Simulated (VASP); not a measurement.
Here is the system:

```xyz
8
Lattice="-2.9600 2.9600 5.5398 2.9600 -2.9600 5.5398 2.9600 2.9600 -5.5398" Properties=species:S:1:pos:R:3 pbc="T T T"
Ga     0.0000     0.0000     5.5398
Ga     2.9600     0.0000     2.7699
Ag     0.0000     0.0000     0.0000
Ag     0.0000     2.9600     2.7699
Se     1.3308     1.4800     6.9248
Se     1.4800    -1.3308     4.1549
Se     1.6292     1.4800     1.3850
Se     1.4800     4.2908    -1.3850
```

Level of theory: PBEsol GGA, VASP's PBE PAW potentials (set 64) (plane waves; VASP 6.6.1). Run with 400 eV cut-off, 6×6×6 Γ-centred mesh, tetrahedra with Blöchl corrections, potentials Ga_d Ag Se.

The cores are frozen, which limits the accuracy of field gradients.

Problem. Give the principal components of the electric field gradient (V/Å²) and the asymmetry η at each nucleus.

Solution. 
```json
[
 {"atom": "Ga1", "Vxx": "0.5", "Vyy": "0.5", "Vzz": "-0.9", "η": "0.01"},
 {"atom": "Ga2", "Vxx": "0.5", "Vyy": "0.5", "Vzz": "-0.9", "η": "0.01"},
 {"atom": "Ag3", "Vxx": "-18.0", "Vyy": "-18.0", "Vzz": "36.1", "η": "0.00"},
 {"atom": "Ag4", "Vxx": "-18.0", "Vyy": "-18.0", "Vzz": "36.1", "η": "0.00"},
 {"atom": "Se5", "Vxx": "148.9", "Vyy": "18.4", "Vzz": "-167.3", "η": "0.78"},
 {"atom": "Se6", "Vxx": "148.9", "Vyy": "18.4", "Vzz": "-167.3", "η": "0.78"},
 {"atom": "Se7", "Vxx": "148.9", "Vyy": "18.4", "Vzz": "-167.3", "η": "0.78"},
 {"atom": "Se8", "Vxx": "148.9", "Vyy": "18.4", "Vzz": "-167.3", "η": "0.78"}
]
```

The compound is AgGaSe2 in the chalcopyrite structure. It was relaxed first.
